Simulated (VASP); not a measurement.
Input:

```
CELL_PARAMETERS angstrom
      0.00000     2.91335     2.98778
      2.96630     0.00000     2.98778
      2.96630     2.91335     0.00000
ATOMIC_POSITIONS crystal
  Al 0.25000 0.25000 0.25000
  Al 0.75000 0.75000 0.75000
  Au 0.98683 0.01317 0.01317
```

Computed with PBE GGA, VASP's PBE PAW potentials (set 64) (plane waves; VASP). Run with 400 eV cut-off, 8×8×8 Γ-centred mesh, first-order Methfessel-Paxton smearing of 0.10 eV, potentials Al Au.

Which forces act on the atoms, in eV/Å?

```csv
atom,Fx,Fy,Fz
Al1,0.394,0.000,0.000
Al2,0.394,0.000,0.000
Au3,-0.787,0.000,0.000
```

Give the stress tensor in GPa (positive for a compressed cell).

```
 8.66   0.00   0.00
 0.00  10.07   0.00
 0.00   0.00   9.00
```
The pressure is its mean diagonal, 9.25 GPa.

The compound is AuAl2 in the fluorite structure. The cell was not relaxed at this level, atoms are displaced from their ideal sites. The electron count is odd and the run is not spin-polarised, which forces a metal.
